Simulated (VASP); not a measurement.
A convergence study with VASP on La (space group no. 194 when undisturbed): a few settings are varied, all else stays as given below, so the limit is that of these other settings. One atom is moved off its site, so that forces are finite.

```
La
1.0
    1.87557    -3.24859     0.00000
    1.87557     3.24859     0.00000
    0.00000     0.00000    12.09920
La
4
Direct
  0.00000   0.00000   0.50413
  0.00000   0.00000   0.00000
  0.33333   0.66667   0.25000
  0.66667   0.33333   0.75000
```

Level of theory: PBEsol GGA, VASP's PBE PAW potentials (set 64) (plane waves; VASP). The last row used: 300 eV cut-off, 16×16×5 Γ-centred mesh, first-order Methfessel-Paxton smearing of 0.010 eV, potentials La.

| setting | E (eV/atom) | pressure (GPa) | largest force (eV/Å) | irreducible k-points |
|---|---|---|---|---|
| SIGMA = 1.0 | -5.3158 | -1.68 | 0.094 | 132 |
| SIGMA = 0.5 | -5.3299 | -2.03 | 0.089 | 132 |
| SIGMA = 0.3 | -5.3288 | -2.03 | 0.087 | 132 |
| SIGMA = 0.2 | -5.3289 | -2.05 | 0.086 | 132 |
| SIGMA = 0.1 | -5.3285 | -2.08 | 0.083 | 132 |
| SIGMA = 0.05 | ___ | -2.10 | 0.081 | 132 |
| SIGMA = 0.02 | -5.3283 | -2.10 | 0.081 | 132 |
| SIGMA = 0.01 | -5.3283 | ___ | 0.081 | 132 |

Some entries are withheld; supply them.

- SIGMA = 0.01, pressure (GPa): -2.09
- SIGMA = 0.05, E (eV/atom): -5.3284

VASP warned of too few bands at SIGMA = 1.0; SIGMA = 0.5; SIGMA = 0.3.

Left out are rungs that failed or repeat a setting and relaxations that didn't move; long series are thinned to 24 rows.

The structure is a typed La crystal (space group no. 194). The cell was not relaxed at this level, it is distorted from the ideal structure. At SIGMA = 0.3 and above the highest band is partly occupied, so those rows need more bands and mix that shortage with the effect of the smearing.
